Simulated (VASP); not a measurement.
Output of a VASP run:

OSZICAR:
```
       N       E                     dE             d eps       ncg     rms          rms(c)
DAV:   1     0.532324884358E+01    0.53232E+01   -0.28286E+03   256   0.728E+02
DAV:   2    -0.929020800012E+01   -0.14613E+02   -0.13548E+02   352   0.651E+01
DAV:   3    -0.974674091087E+01   -0.45653E+00   -0.45653E+00   344   0.119E+01
DAV:   4    -0.975066126963E+01   -0.39204E-02   -0.39204E-02   408   0.107E+00
DAV:   5    -0.975066406179E+01   -0.27922E-05   -0.27922E-05   328   0.300E-02    0.361E+00
DAV:   6    -0.928835910622E+01    0.46230E+00   -0.10799E+00   280   0.434E+00    0.205E+00
DAV:   7    -0.921438769807E+01    0.73971E-01   -0.37115E-01   336   0.276E+00    0.885E-01
DAV:   8    -0.921275789327E+01    0.16298E-02   -0.14163E-02   272   0.822E-01    0.219E-01
DAV:   9    -0.921271256478E+01    0.45328E-04   -0.37022E-04   352   0.129E-01    0.156E-01
DAV:  10    -0.921285556465E+01   -0.14300E-03   -0.41572E-04   280   0.120E-01    0.862E-02
DAV:  11    -0.921285064166E+01    0.49230E-05   -0.83617E-06   352   0.183E-02    0.536E-02
DAV:  12    -0.921285115326E+01   -0.51159E-06   -0.16735E-05   280   0.220E-02    0.587E-03
DAV:  13    -0.921285110090E+01    0.52355E-07   -0.60696E-07   208   0.505E-03
   1 F= -.92128511E+01 E0= -.92127316E+01  d E =-.921285E+01
```

File OUTCAR:
```
------------------------ aborting loop because EDIFF is reached ----------------------------------------
  FORCE on cell =-STRESS in cart. coord.  units (eV):
  Direction    XX          YY          ZZ          XY          YZ          ZX
  --------------------------------------------------------------------------------------
  Total        0.0170175      0.0170175      0.0170175      0.0000000      0.0000000      0.0000000
  in kB        0.4310244      0.4310244      0.4310244      0.0000000      0.0000000      0.0000000
  external PRESSURE =       0.4310244 kB  Pullay stress =       0.0000000 kB
  volume of cell :       63.26
      direct lattice vectors                 reciprocal lattice vectors
     0.000000000  3.162457572  3.162457572    -0.158104888  0.158104888  0.158104888
     3.162457572  0.000000000  3.162457572     0.158104888 -0.158104888  0.158104888
     3.162457572  3.162457572  0.000000000     0.158104888  0.158104888 -0.158104888
  FREE ENERGIE OF THE ION-ELECTRON SYSTEM (eV)
  ---------------------------------------------------
  free  energy   TOTEN  =        -9.2128511009 eV

  energy  without entropy=       -9.2126120831  energy(sigma->0) =       -9.21273159

 reached required accuracy - stopping structural energy minimisation
```
(Selected blocks of OUTCAR.)

**POSCAR**
```
Mg2Si
1
   -0.0000000000     3.1624575719     3.1624575719
    3.1624575719    -0.0000000000     3.1624575719
    3.1624575719     3.1624575719     0.0000000000
Mg Si
2 1
Direct
  0.2500000000   0.2500000000   0.2500000000
  0.7500000000   0.7500000000   0.7500000000
  0.0000000000   1.0000000000   0.0000000000
```

Question: Write an INCAR and KPOINTS that could have produced this output.

Answer: This is not unique; one that fits is the input of the run itself, AM05 GGA, plane waves, VASP's PBE PAW potentials (set 64).

INCAR:
```
SYSTEM = Mg2Si
PREC = Accurate
ENCUT = 520
EDIFF = 1E-6
NELM = 100
ALGO = Normal
LREAL = .FALSE.
LASPH = .TRUE.
ISMEAR = 0
SIGMA = 0.05
GGA = AM
LWAVE = .FALSE.
LCHARG = .FALSE.
IBRION = 2
ISIF = 3
NSW = 60
EDIFFG = -0.02
```

File KPOINTS:
```
Automatic mesh
0
Gamma
6 6 6
0 0 0
```

POTCAR, in this order: Mg Si (PBE.64 set). Program: vasp_std.

The compound is Mg2Si in the antifluorite structure. It was relaxed first. The start is the result of an earlier pass.
